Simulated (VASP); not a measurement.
# CsBeH3 (Pm-3m) in VASP: single point with r2SCAN

Aim: the single point of CsBeH3 with r2SCAN.

All numbers are computed with VASP 6.6.1; they aren't measurements. Logs are shortened: lines on timing, memory, paths and dates and some standing lists are left out, and cuts for length are marked.

**1. The cell of the first run**

The structure is cubic, space group Pm-3m (No. 221). The conventional cell has a = 3.675 Å, b = 3.675 Å, c = 3.675 Å, α = 90.00°, β = 90.00°, γ = 90.00°. Cs (site symmetry m-3m) has 12 H at 2.60 Å and 8 Be at 3.18 Å within 3.4 Å. Be (site symmetry m-3m) has 6 H at 1.84 Å within 2.4 Å. Within 2.4 Å of H (site symmetry 4/mmm) lie 2 Be at 1.84 Å.

**2. Single point, r2SCAN**

The input, POSCAR:

```
CsBeH3
1.0
    3.6748380000      0.0000000000      0.0000000000
    0.0000000000      3.6748380000      0.0000000000
    0.0000000000      0.0000000000      3.6748380000
Cs Be H
1 1 3
Direct
    0.5000000000      0.5000000000      0.5000000000
    0.0000000000      0.0000000000      0.0000000000
    0.0000000000      0.0000000000      0.5000000000
    0.5000000000      0.0000000000      0.0000000000
    0.0000000000      0.5000000000      0.0000000000
```

The input, INCAR.step1:

```
PREC     = Accurate       # precision mode
ENCUT    = 660            # plane-wave cutoff, eV
ISMEAR   = -1             # smearing method
SIGMA    = 0.1            # smearing width, eV
LREAL    = False          # projectors in reciprocal space
LASPH    = True           # aspherical terms in the spheres
NELM     = 120            # most SCF steps
NBANDS   = 15             # bands
GGA      = PE             # functional
ALGO     = Normal         # electronic algorithm
EDIFF    = 1E-5           # SCF threshold, eV
LWAVE    = True           # write WAVECAR
LCHARG   = False          # write CHGCAR
GGA_COMPAT= False
```

The input, INCAR.step2:

```
PREC     = Accurate       # precision mode
ENCUT    = 660            # plane-wave cutoff, eV
EDIFF    = 1E-6           # SCF threshold, eV
ISMEAR   = -1             # smearing method
SIGMA    = 0.1            # smearing width, eV
LREAL    = False          # projectors in reciprocal space
LASPH    = True           # aspherical terms in the spheres
NELM     = 120            # most SCF steps
ALGO     = Normal         # electronic algorithm
ISIF     = 2              # what is computed and relaxed
LWAVE    = False          # write WAVECAR
LCHARG   = True           # write CHGCAR
METAGGA  = R2SCAN         # meta-GGA
LMIXTAU  = True         
LELF     = True           # ELF
LVHAR    = True         
NBANDS   = 15             # bands
ISTART   = 1            
GGA_COMPAT= False
```

The input, KPOINTS:

```
regular mesh
0
Gamma
  7 7 7
```

Potentials or basis: VASP PAW PBE potentials, release 64 (Cs_sv, Be, H).

Started as:

```bash
cat potpaw_PBE.64/Cs_sv/POTCAR potpaw_PBE.64/Be/POTCAR potpaw_PBE.64/H/POTCAR > POTCAR
cp INCAR.step1 INCAR
mpirun -np 1 vasp_std > vasp.out
cp INCAR.step2 INCAR
mpirun -np 1 vasp_std > vasp.out
```

OUTCAR:

```text
PREC = Accurate
   ENCUT = 660
   EDIFF = 1E-6
   ISMEAR = -1
   LREAL = False
   LASPH = True
   NELM = 120
   ISIF = 2
   METAGGA = R2SCAN
   ISTART = 1

 ion  position               nearest neighbor table
   1  0.500  0.500  0.500-
   2  0.000  0.000  0.000-
   3  0.000  0.000  0.500-
   4  0.500  0.000  0.000-
   5  0.000  0.500  0.000-

  LATTYP: Found a simple cubic cell.
 ALAT       =     3.6748380000

  Lattice vectors:

 A1 = (   3.6748380000,   0.0000000000,   0.0000000000)
 A2 = (   0.0000000000,   3.6748380000,   0.0000000000)
 A3 = (   0.0000000000,   0.0000000000,   3.6748380000)

Analysis of symmetry for initial positions (statically):
=====================================================================
 Subroutine PRICEL returns:
 Original cell was already a primitive cell.

 Routine SETGRP: Setting up the symmetry group for a
 simple cubic supercell.

 Subroutine GETGRP returns: Found 48 space group operations
 (whereof 48 operations were pure point group operations)
 out of a pool of 48 trial point group operations.

The static configuration has the point symmetry O_h .

Analysis of symmetry for dynamics (positions and initial velocities):
=====================================================================
 Subroutine PRICEL returns:
 Original cell was already a primitive cell.

 Routine SETGRP: Setting up the symmetry group for a
 simple cubic supercell.

 Subroutine GETGRP returns: Found 48 space group operations
 (whereof 48 operations were pure point group operations)
 out of a pool of 48 trial point group operations.

The dynamic configuration has the point symmetry O_h .

 Subroutine INISYM returns: Found 48 space group operations
 (whereof 48 operations are pure point group operations),
 and found     1 'primitive' translations

----------------------------------------------------------------------------------------

                                     Primitive cell

  volume of cell :      49.6266

  direct lattice vectors                    reciprocal lattice vectors
     3.674838000  0.000000000  0.000000000     0.272120839  0.000000000  0.000000000
     0.000000000  3.674838000  0.000000000     0.000000000  0.272120839  0.000000000
     0.000000000  0.000000000  3.674838000     0.000000000  0.000000000  0.272120839

  length of vectors
     3.674838000  3.674838000  3.674838000     0.272120839  0.272120839  0.272120839

  position of ions in fractional coordinates (direct lattice)
     0.500000000  0.500000000  0.500000000
     0.000000000  0.000000000  0.000000000
     0.000000000  0.000000000  0.500000000
     0.500000000  0.000000000  0.000000000
     0.000000000  0.500000000  0.000000000

  ion indices of the primitive-cell ions
   primitive index   ion index
                 1           1
                 2           2
                 3           3
                 4           4
                 5           5

----------------------------------------------------------------------------------------

 KPOINTS: regular mesh

Automatic generation of k-mesh.
 Grid dimensions read from file:
 generate k-points for:    7    7    7

 Generating k-lattice:

  Cartesian coordinates                     Fractional coordinates (reciprocal lattice)
     0.038874406  0.000000000  0.000000000     0.142857143  0.000000000  0.000000000
     0.000000000  0.038874406  0.000000000     0.000000000  0.142857143  0.000000000
     0.000000000  0.000000000  0.038874406     0.000000000  0.000000000  0.142857143

  Length of vectors
     0.038874406  0.038874406  0.038874406

  Shift w.r.t. Gamma in fractional coordinates (k-lattice)
     0.000000000  0.000000000  0.000000000

 Subroutine IBZKPT returns following result:
 ===========================================

 Found     20 irreducible k-points:

 Following reciprocal coordinates:
            Coordinates               Weight
  0.000000  0.000000  0.000000      1.000000
  0.142857  0.000000  0.000000      6.000000
  0.285714  0.000000  0.000000      6.000000
  0.428571  0.000000  0.000000      6.000000
  0.142857  0.142857  0.000000     12.000000
  0.285714  0.142857  0.000000     24.000000
[... 12 lines left out ...]
  0.428571  0.428571  0.285714     24.000000
  0.428571  0.428571  0.428571      8.000000
   k-points           NKPTS =     20   k-points in BZ     NKDIM =     20   number of bands    NBANDS=     15
   number of dos      NEDOS =    301   number of ions     NIONS =      5
   total plane-waves  NPLWV =  32768
   dimension x,y,z NGX =    32 NGY =   32 NGZ =   32
   dimension x,y,z NGXF=    64 NGYF=   64 NGZF=   64
   ions per type =               1   1   3
   NGX,Y,Z   is equivalent  to a cutoff of  14.48, 14.48, 14.48 a.u.
   NGXF,Y,Z  is equivalent  to a cutoff of  28.95, 28.95, 28.95 a.u.
 SYSTEM =  unknown system
   PREC   = accura    normal or accurate (medium, high low for compatibility)
   ISTART =      1    job   : 0-new  1-cont  2-samecut
   ICHARG =      0    charge: 1-file 2-atom 10-const
   ISPIN  =      1    spin polarized calculation?
   LNONCOLLINEAR =      F non collinear calculations
   LSORBIT =      F    spin-orbit coupling
   LASPH  =      T    aspherical Exc in radial PAW
   ENCUT  =  660.0 eV  48.51 Ry    6.96 a.u.   7.70  7.70  7.70*2*pi/ulx,y,z
   NELM   =    120;   NELMIN=  2; NELMDL=  0     # of ELM steps
   EDIFF  = 0.1E-05   stopping-criterion for ELM
   LREAL  =      F    real-space projection
   EDIFFG = 0.1E-04   stopping-criterion for IOM
   NSW    =      0    number of steps for IOM
   IBRION =     -1    ionic relax: 0-MD 1-quasi-New 2-CG
   NFREE  =      0    steps in history (QN), initial steepest desc. (CG)
   ISIF   =      2    stress and relaxation
   ISYM   =      2    0-nonsym 1-usesym 2-fastsym
   POTIM  = 0.5000    time-step for ionic-motion
   TEBEG  =    0.0;   TEEND  =   0.0 temperature during run
   PSTRESS=    0.0 pullay stress
   NELECT =      14.0000    total number of electrons
   NUPDOWN=      -1.0000    fix difference up-down
   EMIN   =  10.00;   EMAX   =-10.00  energy-range for DOS
   EFERMI =   0.00;   METHOD = LEGACY
   ISMEAR =    -1;   SIGMA  =   0.10  broadening in eV -4-tet -1-fermi 0-gaus
   EFERMI_NEDOS =   21; number of points for ismear=-14 and -15
   IALGO  =     38    algorithm
   IMIX   =      4    mixing-type and parameters
     AMIX     =   0.40;   BMIX     =  1.00
     AMIX_MAG =   1.60;   BMIX_MAG =  1.00
  volume/ion in A,a.u.               =       9.93        66.98
  Fermi-wavevector in a.u.,A,eV,Ry     =   1.073691  2.028982 15.684964  1.152812
  Thomas-Fermi vector in A             =   2.209498
   LORBIT       =      0    0 simple, 1 ext, 2 COOP (PROOUT), +10 PAW based schemes
   METAGGA = R2SCAN    functional components
   LHFCALC =     F    Hartree Fock is set to
   AEXX    =    0.0000 exact exchange contribution
   IVDW    =     0    specifies the selected vdW correction
   LEPSILON=     F    determine dielectric tensor
   LRPA    =     F    only Hartree local field effects (RPA)
 non-spin polarized calculation
  energy-cutoff  :      660.00
  volume of cell :       49.63
 maximum number of plane-waves:      1935
 NGX is ok and might be reduce to    32
   NGX = 15   NGY = 15   NGZ = 15

 number of electron      14.0000002 magnetization

 Free energy of the ion-electron system (eV)
  ---------------------------------------------------
  ext. energy  EPLUGINS =         0.00000000
  ---------------------------------------------------
  free energy    TOTEN  =       -38.17775010 eV

  energy without entropy =      -38.17760252  energy(sigma->0) =      -38.17767631

 E-fermi :   2.7751     XC(G=0): -10.6368

 val. band max:        2.1789006667   @ k =   0.4286   0.0000   0.0000
 cond. band min:       3.3885969283   @ k =   0.4286   0.4286   0.4286
 fundamental gap:      1.2096962617
 Fermi energy:         2.7750629664

 k-point     1 :       0.0000    0.0000    0.0000
  band No.  band energies     occupation
      1     -18.4350      2.00000
      2      -4.0850      2.00000
      3      -4.0850      2.00000
      4      -4.0850      2.00000
      5      -3.7167      2.00000
      6       1.2963      2.00000
      7       1.2963      2.00000
      8       7.7782      0.00000
      9       7.7782      0.00000
     10       7.7782      0.00000
     11      11.4825      0.00000
     12      11.4825      0.00000
     13      13.5969      0.00000
     14      13.5969      0.00000
     15      13.5969      0.00000

 k-point     2 :       0.1429    0.0000    0.0000
  band No.  band energies     occupation
      1     -18.3734      2.00000
      2      -5.4091      2.00000
      3      -4.0184      2.00000
      4      -4.0184      2.00000
      5      -2.6948      2.00000
      6       1.4388      2.00000
      7       1.4890      1.99999
      8       7.4133      0.00000
      9       7.4133      0.00000
     10       7.9184      0.00000
     11      10.4691      0.00000
     12      12.1169      0.00000
     13      13.4233      0.00000
     14      13.4233      0.00000
     15      13.7398      0.00000
[... 293 lines left out ...]
      3      -5.8808      2.00000
      4      -4.8224      2.00000
      5      -1.6886      2.00000
      6      -0.4516      2.00000
      7      -0.3899      2.00000
      8       4.3536      0.00000
      9      10.8872      0.00000
     10      12.3282      0.00000
     11      12.3746      0.00000
     12      13.5973      0.00000
     13      15.5723      0.00000
     14      15.7982      0.00000
     15      16.0150      0.00000

 k-point    20 :       0.4286    0.4286    0.4286
  band No.  band energies     occupation
      1     -17.5678      2.00000
      2      -5.6222      2.00000
      3      -5.4236      2.00000
      4      -5.4236      2.00000
      5      -1.4041      2.00000
      6      -1.3961      2.00000
      7      -1.3961      2.00000
      8       3.3886      0.00432
      9      13.2981      0.00000
     10      13.8332      0.00000
     11      13.8332      0.00000
     12      15.8554      0.00000
     13      15.8554      0.00000
     14      16.4445      0.00000
     15      16.4445      0.00000

------------------------ aborting loop because EDIFF is reached ----------------------------------------

  FORCE on cell =-STRESS in cart. coord.  units (eV):
  Direction    XX          YY          ZZ          XY          YZ          ZX
  --------------------------------------------------------------------------------------
  -------------------------------------------------------------------------------------
  Total        4.7836361      4.7836361      4.7836361      0.0000000      0.0000000      0.0000000
  in kB      154.4379846    154.4379846    154.4379846      0.0000000      0.0000000      0.0000000
  external PRESSURE =     154.4379846 kB  Pullay stress =       0.0000000 kB

 VOLUME and BASIS-vectors are now :
 -----------------------------------------------------------------------------
  energy-cutoff  :      660.00
  volume of cell :       49.63
      direct lattice vectors                 reciprocal lattice vectors
     3.674838000  0.000000000  0.000000000     0.272120839  0.000000000  0.000000000
     0.000000000  3.674838000  0.000000000     0.000000000  0.272120839  0.000000000
     0.000000000  0.000000000  3.674838000     0.000000000  0.000000000  0.272120839

 POSITION                                       TOTAL-FORCE (eV/Angst)
 -----------------------------------------------------------------------------------
      1.83742      1.83742      1.83742         0.000000      0.000000      0.000000
      0.00000      0.00000      0.00000         0.000000      0.000000      0.000000
      0.00000      0.00000      1.83742         0.000000      0.000000      0.000000
      1.83742      0.00000      0.00000         0.000000      0.000000      0.000000
      0.00000      1.83742      0.00000         0.000000      0.000000      0.000000
 -----------------------------------------------------------------------------------
    total drift:                                0.000000     -0.000000     -0.000000

  FREE ENERGIE OF THE ION-ELECTRON SYSTEM (eV)
  ---------------------------------------------------
  free  energy   TOTEN  =       -38.1777500962 eV

  energy  without entropy=      -38.1776025155  energy(sigma->0) =      -38.17767631
```

Wall time 50 s (1 thread of Intel Xeon 8481C, shared host); peak memory 0.19 GiB.

Results:

| Quantity | Value |
| --- | --- |
| Free energy | -38.1778 eV |
| Pressure | 15.4 GPa |
| Band gap on the k mesh | 1.21 eV (least direct gap 3.86 eV) |

Caveat: the cell stands under pressure; the PAW data sets were made with another functional, which shifts forces and pressure a little; spin-orbit coupling is left out, which moves the levels of the heavy elements; an odd mesh through Γ misses points on the zone boundary, where band edges can lie.
